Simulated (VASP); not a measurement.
VASP runs on Os (hcp) share one base input (PBE GGA, plane waves, VASP's PBE PAW potentials (set 64)) and change the settings named in each case.

### INCAR
```
ALGO=Normal
LREAL=.FALSE.   # projection in real space or not
GGA=PE   # PBE
EDIFF=1E-6   # SCF stop (eV)
LASPH=.TRUE.   # aspherical one-centre terms
LMAXMIX=6
NELM=100
PREC=Accurate
SYSTEM=Os
SIGMA=0.1
ENCUT=400   # plane-wave cut-off (eV)
LCHARG=.FALSE.
LWAVE=.FALSE.
ISMEAR=1
ISIF=2
```

POSCAR:
```
Os
1
    1.3592300000    -2.3092790000     0.0000000000
    1.3592300000     2.3092790000     0.0000000000
    0.0000000000     0.0000000000     4.4433190000
Os
2
Direct
  0.3333330000   0.6666670000   0.2500000000
  0.6746950000   0.3413610000   0.7500000000
```

File KPOINTS:
```
Automatic mesh
0
G
14 14 8
```

POTCAR, in this order: Os (PBE.64 set). Program: vasp_std.

```csv
change,pressure (GPa),electronic steps
base run,10.19,12
EDIFF = 1E-2,11.60,8
EDIFF = 1E-3,10.25,10
EDIFF = 1E-4,10.28,10
EDIFF = 1E-5,10.19,12
EDIFF = 1E-8,10.19,15
```
 Unless said otherwise, spin-orbit coupling is left out, though it shifts the bands of the heavy elements here.

Left out are runs that ran out of time, are held back, or changed the cell or the kind of run, fixed moments of cells without a moment, rows past the twelfth, gaps on odd meshes, pressures of charged cells and columns that move by less than the noise.

The compound is Os in the hcp structure. The cell was not relaxed at this level, it is distorted from the ideal structure.
